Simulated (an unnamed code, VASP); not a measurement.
# Mo4F (F/Mo(100)): VASP beside the unnamed code

Aim: how closely do two programs agree when they are given the same cell, functional and k mesh? Of the first pair: The structure shown is the start of the unnamed-code relaxation below; VASP solves that cell, so the two are compared at the walk's first step.

Program: the unnamed code. Level of theory: plane waves, with VASP 6.6.1 beside it; PBE. Results are calculated unless marked as measured.

## (1) Starting point

The cell holds 5 atoms: 4 Mo and 1 F. Its edges and angles: a = 3.150 Å, b = 3.150 Å, c = 23.199 Å, α = 90.0°, β = 90.0°, γ = 90.0°. Vacuum lies along c.

## (2) the unnamed code: relaxation, PBE

The unnamed code runs on its default PAW (the set named soft_2) files.

The two programs are compared at the cell with which this relaxation starts, whose forces are those of its first step.

input.yaml reads:

```yaml
crystal:
  lattice:
    - [3.15, 0.0, 0.0]
    - [0.0, 3.15, 0.0]
    - [0.0, 0.0, 23.1988362761]
  atoms:
    - { symbol: Mo, position: [0.5, 0.5, 0.3879504943] }
    - { symbol: Mo, position: [0.0, 0.0, 0.4558418308] }
    - { symbol: Mo, position: [0.5, 0.5, 0.5266200292] }
    - { symbol: Mo, position: [0.0, 0.0, 0.5861861394] }
    - { symbol: F, position: [0.5, 0.5, 0.6120495057] }
kpoints:
  mp_grid: { grid: [12, 12, 1] }
hamiltonian:
  xc: pbe
scf:
  occupations: { method: fermi_dirac, width: 0.1 }
  convergence: { dr2_threshold: 1.0e-08 }
efield:
  axis: 3
  dipole_correction: true
  ramp_position: 0.97
  ramp_width: 0.06
relax:
  f_tol: 0.02
  max_steps: 60
  constraints: [{ sites: [0, 1] }]
output:
  write_potential: true
  write_density: true
  volumetric_format: npy
```

Launch:

```bash
> dft run input.yaml --threads 4 --pin off --max-ram 16384MiB --backend cpu --events-out ev --progress --plain --runs-dir out
```

Numbers of over 12 decimals in the logs are rounded to 6 here.

Log:

```text
Engine: dft, aarch64-unknown-linux-gnu
Pseudopotentials: kind: paw
Pseudopotential: Mo, paw, valence charge 14, recommended cutoff 420 eV (normal), Mo.paw
Pseudopotential: F, paw, valence charge 7, recommended cutoff 420 eV (normal), F.paw
Functional definition: PBE
  parameter kappa = 0.804
  parameter beta = 0.066725
  exchange = pbe_x(kappa = kappa, mu = beta*pi^2/3)
  correlation = pbe_c(beta = beta)
Crystal: 5 atoms, lattice volume = 230.190 Å³
Basis set: ecut = 420 eV, 4549 PW (Γ), exchange–correlation on 48×48×320 points (8 copies of the dense FFT grid, shifted against one another)
Bands: 38, of which v1, the nominal top of the filled ones, is band 32 counted from 1 (31 counted from 0)
Symmetry: 8 space group operations
Space group: P4mm (ITA 99), of the structure as read, at distance tolerance 6.1e-5 Å
k-points: 28 of 144
Non-local potential: Mo, projectors of the file, l = 0: 3, l = 1: 2, l = 2: 2, l = 3: 1
Non-local potential: F, projectors of the file, l = 0: 2, l = 1: 2, l = 2: 1
PAW form: soft (Blöchl's): semilocal exchange-correlation on the pseudo side does not see the compensation charge
PAW one-centre angular grid: Mo, 590 points (default); XC on 64 Gauss nodes
PAW one-centre angular grid: F, 110 points (default); XC on 64 Gauss nodes
Initial density: superposition of atomic densities (neutral atoms: chi_scale 0, normalization atom), corrected by the library's trained network
Initial wavefunctions: pseudopotential atomic-orbital guess
Functional: x = pbe(κ = 0.804, μ = 0.219515), c = pbe(β = 0.066725)
SCF iter   1: F=—  HF=-20627.474513 eV  |F-HF|=—  |Δ(HF+E_count)|=         —  Δρ=2.07e-2  dr2=1.72e1  ethr=1.77e-3  p=-0.004 e·Å  D=-3.54e-3 V/Å  ΔV_dip=0.08 eV  dr2_dipole=5.84e0  V_vac-E_F(+/−)=3.73/3.65 eV  ⟨swp⟩=8.0  Hψ=5187  notcnv=0
efield: sawtooth ramp at fractional position 0.9700 (set: `efield.ramp_position`, or a place that a band, a saddle search or an elastic batch's reference lends), width 0.0600; the density the first Hamiltonian is built on has a dipole p = -0.004 e·Å; the dipole correction subtracts the counter field D = -3.54e-3 V/Å, which shifts the + side's vacuum level by +0.08 eV against the − side's; the planar-averaged density in the ramp window peaks in size at 1.1e-5 e/Å³
preconditioner: auto → LDOS  [metal: Δε(μ)=0.009 eV  Ē_g=4.887 eV  σ=0.100 eV  W_gap=0.02  n_scr=44 (ndim 8)  ℏωp=13.2 eV  f_vac=0.630  D(μ)=4.98/eV (n_scr^D=14)  β→1.0]
SCF iter   2: F=—  HF=-20627.248456 eV  |F-HF|=—  |Δ(HF+E_count)|=   2.26e-1  Δρ=1.09e-2  dr2=2.20e0  ethr=1.77e-3  p=0.098 e·Å  D=7.74e-2 V/Å  ΔV_dip=-1.80 eV  dr2_dipole=7.96e-1  V_vac-E_F(+/−)=2.10/3.89 eV  ⟨swp⟩=2.8  Hψ=1895  notcnv=0
SCF iter   3: F=—  HF=-20627.193252 eV  |F-HF|=—  |Δ(HF+E_count)|=   5.52e-2  Δρ=2.62e-3  dr2=1.74e-1  ethr=1.77e-3  p=0.061 e·Å  D=4.82e-2 V/Å  ΔV_dip=-1.12 eV  dr2_dipole=6.27e-2  V_vac-E_F(+/−)=2.75/3.87 eV  ⟨swp⟩=2.1  Hψ=1340  notcnv=0
SCF iter   4: F=—  HF=-20627.191330 eV  |F-HF|=—  |Δ(HF+E_count)|=   1.92e-3  Δρ=8.23e-4  dr2=8.44e-3  ethr=2.76e-4  p=0.066 e·Å  D=5.20e-2 V/Å  ΔV_dip=-1.21 eV  dr2_dipole=2.74e-3  V_vac-E_F(+/−)=2.67/3.87 eV  ⟨swp⟩=1.1  Hψ=1079  notcnv=0
SCF iter   5: F=—  HF=-20627.190954 eV  |F-HF|=—  |Δ(HF+E_count)|=   3.76e-4  Δρ=3.21e-4  dr2=6.60e-4  ethr=1.34e-5  p=0.069 e·Å  D=5.39e-2 V/Å  ΔV_dip=-1.25 eV  dr2_dipole=1.74e-5  V_vac-E_F(+/−)=2.62/3.87 eV  ⟨swp⟩=1.9  Hψ=1333  notcnv=0
SCF iter   6: F=—  HF=-20627.190980 eV  |F-HF|=—  |Δ(HF+E_count)|=   2.63e-5  Δρ=1.93e-4  dr2=2.87e-4  ethr=1.05e-6  p=0.070 e·Å  D=5.51e-2 V/Å  ΔV_dip=-1.28 eV  dr2_dipole=3.85e-5  V_vac-E_F(+/−)=2.59/3.87 eV  ⟨swp⟩=2.3  Hψ=1544  notcnv=0
SCF iter   7: F=—  HF=-20627.190975 eV  |F-HF|=—  |Δ(HF+E_count)|=   4.44e-6  Δρ=9.26e-5  dr2=8.62e-5  ethr=4.55e-7  p=0.070 e·Å  D=5.53e-2 V/Å  ΔV_dip=-1.28 eV  dr2_dipole=2.38e-5  V_vac-E_F(+/−)=2.59/3.87 eV  ⟨swp⟩=1.5  Hψ=1143  notcnv=0
SCF iter   8: F=—  HF=-20627.191351 eV  |F-HF|=—  |Δ(HF+E_count)|=   3.75e-4  Δρ=2.49e-5  dr2=9.98e-6  ethr=1.37e-7  p=0.070 e·Å  D=5.53e-2 V/Å  ΔV_dip=-1.28 eV  dr2_dipole=3.48e-6  V_vac-E_F(+/−)=2.59/3.87 eV  ⟨swp⟩=2.0  Hψ=1227  notcnv=0
SCF iter   9: F=—  HF=-20627.191429 eV  |F-HF|=—  |Δ(HF+E_count)|=   7.81e-5  Δρ=5.21e-6  dr2=3.35e-7  ethr=1.58e-8  p=0.070 e·Å  D=5.52e-2 V/Å  ΔV_dip=-1.28 eV  dr2_dipole=1.22e-7  V_vac-E_F(+/−)=2.59/3.87 eV  ⟨swp⟩=2.0  Hψ=1356  notcnv=0
SCF iter  10: F=—  HF=-20627.191429 eV  |F-HF|=—  |Δ(HF+E_count)|=   1.67e-7  Δρ=2.28e-6  dr2=3.74e-8  ethr=5.32e-10  p=0.070 e·Å  D=5.52e-2 V/Å  ΔV_dip=-1.28 eV  dr2_dipole=6.07e-9  V_vac-E_F(+/−)=2.59/3.87 eV  ⟨swp⟩=2.6  Hψ=1896  notcnv=0
SCF iter  11: F=-20627.191429 eV  HF=-20627.191429 eV  |F-HF|=5.86e-10  |Δ(HF+E_count)|=   5.98e-9  Δρ=6.35e-7  dr2=2.11e-9  ethr=1.59e-11  p=0.070 e·Å  D=5.52e-2 V/Å  ΔV_dip=-1.28 eV  dr2_dipole=1.53e-10  V_vac-E_F(+/−)=2.59/3.87 eV  ⟨swp⟩=9.9  Hψ=7712  notcnv=0
[...]
SCF iter   9: F=-20628.705119 eV  HF=-20628.705119 eV  |F-HF|=4.37e-9  |Δ(HF+E_count)|=   1.63e-8  Δρ=5.00e-7  dr2=7.11e-10  ethr=1.59e-11  p=-0.124 e·Å  D=-9.74e-2 V/Å  ΔV_dip=2.26 eV  dr2_dipole=8.13e-11  V_vac-E_F(+/−)=6.11/3.85 eV  ⟨swp⟩=9.7  Hψ=7239  notcnv=0
SCF 7 converged in 9 iterations: F = -20628.705119 eV  dr2 = 7.11e-10
relax step   7: F+E_penalty+E_count = -20628.70511949 eV  Δ(F+E_penalty+E_count) = -3.362e-3 eV  max|allowed force component| = 2.704e-2 eV/Å  Δτ_max = 0.0322 Å  (9 SCF iters, accepted)
SCF iter   1: F=—  HF=-20628.705153 eV  |F-HF|=—  |Δ(HF+E_count)|=         —  Δρ=3.11e-4  dr2=1.07e-3  ethr=5.51e-6  p=-0.124 e·Å  D=-9.74e-2 V/Å  ΔV_dip=2.26 eV  dr2_dipole=3.67e-4  V_vac-E_F(+/−)=6.11/3.85 eV  ⟨swp⟩=2.0  Hψ=1918  notcnv=0
efield: sawtooth ramp at fractional position 0.9700 (set: `efield.ramp_position`, or a place that a band, a saddle search or an elastic batch's reference lends), width 0.0600; the density the first Hamiltonian is built on has a dipole p = -0.124 e·Å; the dipole correction subtracts the counter field D = -9.74e-2 V/Å, which shifts the + side's vacuum level by +2.26 eV against the − side's; the planar-averaged density in the ramp window peaks in size at 1.2e-6 e/Å³
preconditioner: auto → LDOS  [metal: Δε(μ)=0.041 eV  Ē_g=4.113 eV  σ=0.100 eV  W_gap=0.10  n_scr=44 (ndim 8)  ℏωp=13.2 eV  f_vac=0.617  D(μ)=4.51/eV (n_scr^D=12)  β→1.0]
SCF iter   2: F=—  HF=-20628.705082 eV  |F-HF|=—  |Δ(HF+E_count)|=   7.10e-5  Δρ=1.73e-4  dr2=1.08e-4  ethr=1.70e-6  p=-0.126 e·Å  D=-9.89e-2 V/Å  ΔV_dip=2.29 eV  dr2_dipole=3.01e-7  V_vac-E_F(+/−)=6.14/3.85 eV  ⟨swp⟩=2.0  Hψ=1613  notcnv=0
SCF iter   3: F=—  HF=-20628.705084 eV  |F-HF|=—  |Δ(HF+E_count)|=   2.14e-6  Δρ=8.64e-5  dr2=6.57e-5  ethr=1.71e-7  p=-0.125 e·Å  D=-9.86e-2 V/Å  ΔV_dip=2.29 eV  dr2_dipole=2.43e-6  V_vac-E_F(+/−)=6.13/3.85 eV  ⟨swp⟩=2.9  Hψ=1625  notcnv=0
SCF iter   4: F=—  HF=-20628.705126 eV  |F-HF|=—  |Δ(HF+E_count)|=   4.16e-5  Δρ=2.07e-5  dr2=4.30e-6  ethr=1.04e-7  p=-0.126 e·Å  D=-9.87e-2 V/Å  ΔV_dip=2.29 eV  dr2_dipole=1.40e-7  V_vac-E_F(+/−)=6.14/3.85 eV  ⟨swp⟩=2.0  Hψ=1340  notcnv=0
SCF iter   5: F=—  HF=-20628.705211 eV  |F-HF|=—  |Δ(HF+E_count)|=   8.49e-5  Δρ=1.35e-5  dr2=1.22e-6  ethr=6.83e-9  p=-0.126 e·Å  D=-9.88e-2 V/Å  ΔV_dip=2.29 eV  dr2_dipole=9.62e-8  V_vac-E_F(+/−)=6.14/3.85 eV  ⟨swp⟩=2.0  Hψ=1517  notcnv=0
SCF iter   6: F=—  HF=-20628.705211 eV  |F-HF|=—  |Δ(HF+E_count)|=   3.51e-7  Δρ=4.26e-6  dr2=1.63e-7  ethr=1.93e-9  p=-0.126 e·Å  D=-9.88e-2 V/Å  ΔV_dip=2.29 eV  dr2_dipole=5.73e-10  V_vac-E_F(+/−)=6.14/3.85 eV  ⟨swp⟩=2.0  Hψ=1387  notcnv=0
SCF iter   7: F=-20628.705211 eV  HF=-20628.705211 eV  |F-HF|=2.55e-8  |Δ(HF+E_count)|=   2.51e-8  Δρ=9.16e-7  dr2=2.03e-9  ethr=1.59e-11  p=-0.126 e·Å  D=-9.89e-2 V/Å  ΔV_dip=2.29 eV  dr2_dipole=6.78e-11  V_vac-E_F(+/−)=6.14/3.85 eV  ⟨swp⟩=9.4  Hψ=8720  notcnv=0
SCF 8 converged in 7 iterations: F = -20628.705211 eV  dr2 = 2.03e-9
relax step   8: F+E_penalty+E_count = -20628.70521101 eV  Δ(F+E_penalty+E_count) = -9.153e-5 eV  max|allowed force component| = 3.181e-3 eV/Å  Δτ_max = 0.0077 Å  (7 SCF iters, accepted)
NSCF: frozen V_eff on 28 k-points
the band table was solved once a step of the walk had ended and its energy, with any forces and stress, was formed, with the checks that follow a solve (4754 applications of the Hamiltonian). They found nothing against the state; the energy, forces and stress were not computed again (output.eigenvalues in the input reference)
WARN: The output density's exchange-correlation potential varies sharply where the density is thin. Do not read a vacuum level from v_tot or v_xc, or from such a field of the output density. On a cell that repeats whose density bears no net charge and no dipole along the vacuum's axis use v_es (v_loc + v_h of the components); under efield.dipole_correction with no amplitude use v_es + v_field, which holds any externa [...]
SCF converged after 7 iterations
Free energy (F): -20628.705211 eV
Harris-Foulkes:  -20628.705211 eV  (|F-HF|=2.55e-8)
Internal energy: -20628.548351 eV  (E = F + TS)
E sigma→0 (E₀):  -20628.626781 eV
Entropy (-TS):   -0.156860 eV (-31.372 meV/atom)
Fermi energy:    2.528591 eV
Dipole field:    D = -0.098869 V/Å  (p = -0.125773 e·Å, saw-weighted, corrected)
Work function:   Φ+ = 6.1393 eV   Φ− = 3.8457 eV
Levels:          The Fermi level and band energies are counted from a zero that moves with the ramp; work functions are not
--- Per-component energies (eV) ---
  E_band       = -1291.169464
  E_kinetic    = 1961.921048
  E_local      = -71985.869241  (includes V_loc(G=0)·N_el)
  E_nonlocal   = 648.987544
  E_hartree    = 34867.824978
  E_xc         = -808.047032
  E_vxc        = -1010.496428  (∫ρ·V_xc dr)
  E_paw        = -13005.842364  (= ΣΔE_a)
  E_vpaw       = -642.271513  (= ΣTr[D̂ρ^β])
  E_aug_tail   = 0.002230  (compensation charges beyond the density's cutoff)
  E_efield     = 0.006218  (sawtooth field / dipole correction)
  E_vefield    = 0.902916  (∫n·V_field dr)
  E_ewald      = 27692.468268
  E_smearing   = -0.156860  (= −TS)
  E_closure    = -0.000000  (closes the sum)
  Σ components = -20628.705211   (vs F -20628.705211, Δ=0.00e0)
--- Forces (eV/Å), atoms counted from 1 ---
  atom   1  Mo     0.00000000     0.00000000     1.68559142
  atom   2  Mo    -0.00000000     0.00000000    -1.68884258
  atom   3  Mo     0.00000000     0.00000000     0.00318105
  atom   4  Mo    -0.00000000    -0.00000000    -0.00000582
  atom   5  F      0.00000000     0.00000000     0.00009937
  max |Σ_I F_I| component: 2.34e-5 eV/Å
--- Band table (eV; the first three rows and the last of 28) ---
  k-point 0: bands = [... 28 lower, 1.5834, 1.6520, 2.1171, 2.1171, 2.4705, 2.9663, 3.5512, 3.5512, ... 2 higher]
  k-point 1: bands = [... 28 lower, 1.4439, 1.9431, 2.0090, 2.2199, 2.5581, 2.7701, 3.5931, 3.6838, ... 2 higher]
  k-point 2: bands = [... 28 lower, 1.6214, 1.8808, 2.1528, 2.2916, 2.4841, 2.7914, 3.7383, 3.8258, ... 2 higher]
  k-point 27: bands = [... 28 lower, 1.7229, 1.7827, 3.9881, 4.1770, 4.6451, 4.6451, 4.6875, 4.8888, ... 2 higher]
--- Relaxed structure (8 steps of the walk, 8 accepted, 0 SCFs on fresh bases) ---
  F+E_penalty+E_count = -20628.70521101 eV   max|allowed force component| = 3.181e-3 eV/Å
  atoms:
    - { symbol: Mo, position: [0.500000, 0.500000, 0.387950] }
    - { symbol: Mo, position: [0.0, 0.0, 0.455842] }
    - { symbol: Mo, position: [0.500000, 0.500000, 0.524569] }
    - { symbol: Mo, position: [1.4796198089840917e-18, 0, 0.587220] }
    - { symbol: F, position: [0.500000, 0.500000, 0.644299] }
```

Wall time 44 s (4 threads of Arm Neoverse V1, shared host); peak memory 0.6 GiB.

(Part 1 of 3 ends here.)

[Lines on the potential files, build, host, timing and source positions are cut from VASP's logs without a mark.]

[Logs are printed without paths, hosts, clocks, repeated set-up lines and the standing remarks that a program may print on its own settings, such as how far it seeks lower states.]

[Hosts, paths, dates, database ids (printed as entryN), source tags and the programs' standing remarks are cut or masked in the printed files.]

[VASP runs that did not converge can be left out without a line of their own.]
